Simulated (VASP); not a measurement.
# ScBiO3 (P4mm) in VASP: single point with PBEsol

Aim: the single point of ScBiO3 with PBEsol.

Program: VASP 6.6.1. These are calculated values, not measurements. Logs are shortened: lines on timing, memory, paths and dates and some standing lists are left out, and cuts for length are marked.

## (1) The cell of the first run

Symmetry: P4mm, No. 99, tetragonal system. The conventional cell has a = 3.627 Å, b = 3.627 Å, c = 5.766 Å, α = 90.00°, β = 90.00°, γ = 90.00°. Sc (site symmetry 4mm) has 8 O at 2.10 to 2.80 Å within 2.8 Å. Within 3.0 Å of Bi (site symmetry 4mm) lie 5 O at 2.24 to 2.27 Å. O (site symmetry 4mm) has 1 Bi at 2.27 Å and 4 Sc at 2.80 Å and 4 O at 2.84 Å within 3.0 Å. Within 2.9 Å of O (site symmetry 2mm) lie 2 Sc at 2.10 Å and 2 Bi at 2.24 Å and 6 O at 2.56 to 2.84 Å.

## (2) Single point, PBEsol

The input, INCAR:

```
SYSTEM = ScBiO3
ALGO = Normal ; EDIFF = 1E-7
ENCUT = 520 ; GGA = PS
ISIF = 2 ; ISMEAR = 0
LASPH = .TRUE. ; LCHARG = .TRUE.
LELF = .TRUE. ; LREAL = .FALSE.
LVHAR = .TRUE. ; LWAVE = .FALSE.
NBANDS = 30 ; NELM = 60
PREC = Accurate ; SIGMA = 0.1
```

The input, KPOINTS:

```
k-points
0
G
  4 4 4
  0 0 0
```

The input, POSCAR:

```
ScBiO3
1.0
    3.6273111012      0.0000000000      0.0000000000
    0.0000000000      3.6273111012      0.0000000000
    0.0000000000      0.0000000000      5.7656149249
Sc Bi O
1 1 3
Direct
    0.0000000000      0.0000000000      0.1743805315
    0.5000000000      0.5000000000      0.5861918109
    0.5000000000      0.5000000000      0.9803234506
    0.0000000000      0.5000000000      0.3595521035
    0.5000000000      0.0000000000      0.3595521035
```

Potentials or basis: VASP PAW PBE potentials, release 64 (Sc_sv, Bi_d, O).

Run with:

```console
cat potpaw_PBE.64/Sc_sv/POTCAR potpaw_PBE.64/Bi_d/POTCAR potpaw_PBE.64/O/POTCAR > POTCAR
mpirun -np 1 vasp_std > vasp.out
```

OUTCAR:

```text
SYSTEM = ScBiO3
   EDIFF = 1E-7
   ENCUT = 520
   GGA = PS
   ISIF = 2
   ISMEAR = 0
   LASPH = .TRUE.
   LREAL = .FALSE.
   NELM = 60
   PREC = Accurate

 ion  position               nearest neighbor table
   1  0.000  0.000  0.174-   4 2.10   5 2.10   4 2.10   5 2.10   2 3.50   2 3.50   2 3.50   2 3.50

   2  0.500  0.500  0.586-   4 2.24   5 2.24   5 2.24   4 2.24   3 2.27   1 3.50   1 3.50   1 3.50
                             1 3.50
   3  0.500  0.500  0.980-   2 2.27
   4  0.000  0.500  0.360-   1 2.10   1 2.10   2 2.24   2 2.24
   5  0.500  0.000  0.360-   1 2.10   1 2.10   2 2.24   2 2.24

  LATTYP: Found a simple tetragonal cell.
 ALAT       =     3.6273111012
 C/A-ratio  =     1.5895010833

  Lattice vectors:

 A1 = (   3.6273111012,   0.0000000000,   0.0000000000)
 A2 = (   0.0000000000,   3.6273111012,   0.0000000000)
 A3 = (   0.0000000000,   0.0000000000,   5.7656149249)

Analysis of symmetry for initial positions (statically):
=====================================================================
 Subroutine PRICEL returns:
 Original cell was already a primitive cell.

 Routine SETGRP: Setting up the symmetry group for a
 simple tetragonal supercell.

 Subroutine GETGRP returns: Found  8 space group operations
 (whereof  8 operations were pure point group operations)
 out of a pool of 16 trial point group operations.

The static configuration has the point symmetry C_4v.

Analysis of symmetry for dynamics (positions and initial velocities):
=====================================================================
 Subroutine PRICEL returns:
 Original cell was already a primitive cell.

 Routine SETGRP: Setting up the symmetry group for a
 simple tetragonal supercell.

 Subroutine GETGRP returns: Found  8 space group operations
 (whereof  8 operations were pure point group operations)
 out of a pool of 16 trial point group operations.

The dynamic configuration has the point symmetry C_4v.

 Subroutine INISYM returns: Found  8 space group operations
 (whereof  8 operations are pure point group operations),
 and found     1 'primitive' translations

----------------------------------------------------------------------------------------

                                     Primitive cell

  volume of cell :      75.8604

  direct lattice vectors                    reciprocal lattice vectors
     3.627311101  0.000000000  0.000000000     0.275686306  0.000000000  0.000000000
     0.000000000  3.627311101  0.000000000     0.000000000  0.275686306  0.000000000
     0.000000000  0.000000000  5.765614925     0.000000000  0.000000000  0.173442037

  length of vectors
     3.627311101  3.627311101  5.765614925     0.275686306  0.275686306  0.173442037

  position of ions in fractional coordinates (direct lattice)
     0.000000000  0.000000000  0.174380531
     0.500000000  0.500000000  0.586191811
     0.500000000  0.500000000  0.980323451
     0.000000000  0.500000000  0.359552104
     0.500000000  0.000000000  0.359552104

  ion indices of the primitive-cell ions
   primitive index   ion index
                 1           1
                 2           2
                 3           3
                 4           4
                 5           5

----------------------------------------------------------------------------------------

 KPOINTS: k-points

Automatic generation of k-mesh.
 Grid dimensions read from file:
 generate k-points for:    4    4    4

 Generating k-lattice:

  Cartesian coordinates                     Fractional coordinates (reciprocal lattice)
     0.068921577  0.000000000  0.000000000     0.250000000  0.000000000  0.000000000
     0.000000000  0.068921577  0.000000000     0.000000000  0.250000000  0.000000000
     0.000000000  0.000000000  0.043360509     0.000000000  0.000000000  0.250000000

  Length of vectors
     0.068921577  0.068921577  0.043360509

  Shift w.r.t. Gamma in fractional coordinates (k-lattice)
     0.000000000  0.000000000  0.000000000

 Subroutine IBZKPT returns following result:
 ===========================================

 Found     18 irreducible k-points:

 Following reciprocal coordinates:
            Coordinates               Weight
  0.000000  0.000000  0.000000      1.000000
  0.250000  0.000000  0.000000      4.000000
  0.500000  0.000000  0.000000      2.000000
  0.250000  0.250000  0.000000      4.000000
  0.500000  0.250000  0.000000      4.000000
  0.500000  0.500000  0.000000      1.000000
[... 10 lines left out ...]
  0.500000  0.250000  0.500000      4.000000
  0.500000  0.500000  0.500000      1.000000
   k-points           NKPTS =     18   k-points in BZ     NKDIM =     18   number of bands    NBANDS=     30
   number of dos      NEDOS =    301   number of ions     NIONS =      5
   total plane-waves  NPLWV =  37632
   dimension x,y,z NGX =    28 NGY =   28 NGZ =   48
   dimension x,y,z NGXF=    56 NGYF=   56 NGZF=   96
   ions per type =               1   1   3
   NGX,Y,Z   is equivalent  to a cutoff of  12.83, 12.83, 13.84 a.u.
   NGXF,Y,Z  is equivalent  to a cutoff of  25.67, 25.67, 27.68 a.u.
 SYSTEM =  ScBiO3
   PREC   = accura    normal or accurate (medium, high low for compatibility)
   ISTART =      0    job   : 0-new  1-cont  2-samecut
   ICHARG =      2    charge: 1-file 2-atom 10-const
   ISPIN  =      1    spin polarized calculation?
   LNONCOLLINEAR =      F non collinear calculations
   LSORBIT =      F    spin-orbit coupling
   LASPH  =      T    aspherical Exc in radial PAW
   ENCUT  =  520.0 eV  38.22 Ry    6.18 a.u.   6.74  6.74 10.72*2*pi/ulx,y,z
   NELM   =     60;   NELMIN=  2; NELMDL= -5     # of ELM steps
   EDIFF  = 0.1E-06   stopping-criterion for ELM
   LREAL  =      F    real-space projection
   EDIFFG = 0.1E-05   stopping-criterion for IOM
   NSW    =      0    number of steps for IOM
   IBRION =     -1    ionic relax: 0-MD 1-quasi-New 2-CG
   NFREE  =      0    steps in history (QN), initial steepest desc. (CG)
   ISIF   =      2    stress and relaxation
   ISYM   =      2    0-nonsym 1-usesym 2-fastsym
   POTIM  = 0.5000    time-step for ionic-motion
   TEBEG  =    0.0;   TEEND  =   0.0 temperature during run
   PSTRESS=    0.0 pullay stress
   NELECT =      44.0000    total number of electrons
   NUPDOWN=      -1.0000    fix difference up-down
   EMIN   =  10.00;   EMAX   =-10.00  energy-range for DOS
   EFERMI =   0.00;   METHOD = LEGACY
   ISMEAR =     0;   SIGMA  =   0.10  broadening in eV -4-tet -1-fermi 0-gaus
   EFERMI_NEDOS =   21; number of points for ismear=-14 and -15
   IALGO  =     38    algorithm
   IMIX   =      4    mixing-type and parameters
     AMIX     =   0.40;   BMIX     =  1.00
     AMIX_MAG =   1.60;   BMIX_MAG =  1.00
  volume/ion in A,a.u.               =      15.17       102.39
  Fermi-wavevector in a.u.,A,eV,Ry     =   1.365277  2.579999 25.360990  1.863980
  Thomas-Fermi vector in A             =   2.491519
   LORBIT       =      0    0 simple, 1 ext, 2 COOP (PROOUT), +10 PAW based schemes
   GGA     = PS    functional components
   LHFCALC =     F    Hartree Fock is set to
   AEXX    =    0.0000 exact exchange contribution
   IVDW    =     0    specifies the selected vdW correction
   LEPSILON=     F    determine dielectric tensor
   LRPA    =     F    only Hartree local field effects (RPA)
 non-spin polarized calculation
 Gauss-broadening in eV      SIGMA  =   0.10
  energy-cutoff  :      520.00
  volume of cell :       75.86
 maximum number of plane-waves:      2088
 NGX is ok and might be reduce to    28
   NGX = 13   NGY = 13   NGZ = 21

 number of electron      43.9999997 magnetization

 Free energy of the ion-electron system (eV)
  ---------------------------------------------------
  ext. energy  EPLUGINS =         0.00000000
  ---------------------------------------------------
  free energy    TOTEN  =       -35.78857406 eV

  energy without entropy =      -35.78658772  energy(sigma->0) =      -35.78758089

 E-fermi :   5.5455     XC(G=0): -10.5159

 val. band max:        5.5196526870   @ k =   0.5000   0.5000   0.0000
 cond. band min:       5.6105554411   @ k =   0.5000   0.0000   0.5000
 fundamental gap:      0.0909027541
 Fermi energy:         5.5455455975

 k-point     1 :       0.0000    0.0000    0.0000
  band No.  band energies     occupation
      1     -44.2486      2.00000
      2     -23.1378      2.00000
      3     -22.8537      2.00000
      4     -22.8537      2.00000
      5     -17.9818      2.00000
      6     -17.6796      2.00000
[... 22 lines left out ...]
     29      10.2452      0.00000
     30      10.2452      0.00000

 k-point     2 :       0.2500    0.0000    0.0000
  band No.  band energies     occupation
      1     -44.2449      2.00000
      2     -23.1234      2.00000
      3     -22.9404      2.00000
      4     -22.8495      2.00000
      5     -17.9203      2.00000
      6     -17.6960      2.00000
[... 22 lines left out ...]
     29      10.3498      0.00000
     30      10.6558      0.00000

 k-point     3 :       0.5000    0.0000    0.0000
  band No.  band energies     occupation
      1     -44.2412      2.00000
      2     -23.1001      2.00000
      3     -23.0338      2.00000
      4     -22.8453      2.00000
      5     -17.8427      2.00000
      6     -17.7600      2.00000
[... 22 lines left out ...]
     29      10.8123      0.00000
     30      11.0217      0.00000

 k-point     4 :       0.2500    0.2500    0.0000
  band No.  band energies     occupation
      1     -44.2412      2.00000
      2     -23.1099      2.00000
      3     -22.9369      2.00000
      4     -22.9319      2.00000
      5     -17.8576      2.00000
      6     -17.7145      2.00000
[... 418 lines left out ...]
     29      10.1187      0.00000
     30      10.3557      0.00000

 k-point    17 :       0.5000    0.2500    0.5000
  band No.  band energies     occupation
      1     -44.2375      2.00000
      2     -23.0873      2.00000
      3     -23.0264      2.00000
      4     -22.9284      2.00000
      5     -17.7771      2.00000
      6     -17.7543      2.00000
[... 22 lines left out ...]
     29      10.0458      0.00000
     30      10.6003      0.00000

 k-point    18 :       0.5000    0.5000    0.5000
  band No.  band energies     occupation
      1     -44.2339      2.00000
      2     -23.0646      2.00000
      3     -23.0195      2.00000
      4     -23.0195      2.00000
      5     -17.7513      2.00000
      6     -17.7455      2.00000
[... 22 lines left out ...]
     29       9.0416      0.00000
     30      10.0785      0.00000

------------------------ aborting loop because EDIFF is reached ----------------------------------------

  FORCE on cell =-STRESS in cart. coord.  units (eV):
  Direction    XX          YY          ZZ          XY          YZ          ZX
  --------------------------------------------------------------------------------------
  -------------------------------------------------------------------------------------
  Total        0.2047798      0.2047798      0.2760630      0.0000000     -0.0000000      0.0000000
  in kB        4.3249639      4.3249639      5.8304699      0.0000000     -0.0000000      0.0000000
  external PRESSURE =       4.8267993 kB  Pullay stress =       0.0000000 kB

 VOLUME and BASIS-vectors are now :
 -----------------------------------------------------------------------------
  energy-cutoff  :      520.00
  volume of cell :       75.86
      direct lattice vectors                 reciprocal lattice vectors
     3.627311101  0.000000000  0.000000000     0.275686306  0.000000000  0.000000000
     0.000000000  3.627311101  0.000000000     0.000000000  0.275686306  0.000000000
     0.000000000  0.000000000  5.765614925     0.000000000  0.000000000  0.173442037

 POSITION                                       TOTAL-FORCE (eV/Angst)
 -----------------------------------------------------------------------------------
      0.00000      0.00000      1.00541         0.000000     -0.000000     -0.110590
      1.81366      1.81366      3.37976         0.000000     -0.000000      0.018889
      1.81366      1.81366      5.65217         0.000000      0.000000      0.035958
      0.00000      1.81366      2.07304        -0.000000     -0.000000      0.027871
      1.81366      0.00000      2.07304         0.000000     -0.000000      0.027871
 -----------------------------------------------------------------------------------
    total drift:                                0.000000      0.000000      0.000355

  FREE ENERGIE OF THE ION-ELECTRON SYSTEM (eV)
  ---------------------------------------------------
  free  energy   TOTEN  =       -35.7885740633 eV

  energy  without entropy=      -35.7865877232  energy(sigma->0) =      -35.78758089
```

Wall time 51 s (1 thread of Intel Xeon Platinum 8375C at 2.90GHz (Ice Lake), shared host); peak memory 0.2 GiB.

Results:

* Free energy: -35.7886 eV
* Pressure: 0.5 GPa
* Largest force: 0.111 eV/Å
* Band gap on the k mesh: 0.09 eV (least direct gap 0.50 eV)

Forces on the atoms (eV/Å):
```
Sc   0.000  0.000 -0.111
Bi   0.000  0.000  0.019
O    0.000  0.000  0.036
O    0.000  0.000  0.028
O    0.000  0.000  0.028
```

Stress tensor (GPa, compression positive):
```
0.43 0.00 0.00
0.00 0.43 0.00
0.00 0.00 0.58
```

Caveat: the k points lie up to 0.43 Å⁻¹ apart; the PAW data sets were made with another functional, which shifts forces and pressure a little; spin-orbit coupling is left out, which moves the levels of the heavy elements. A k mesh can miss the band edges.
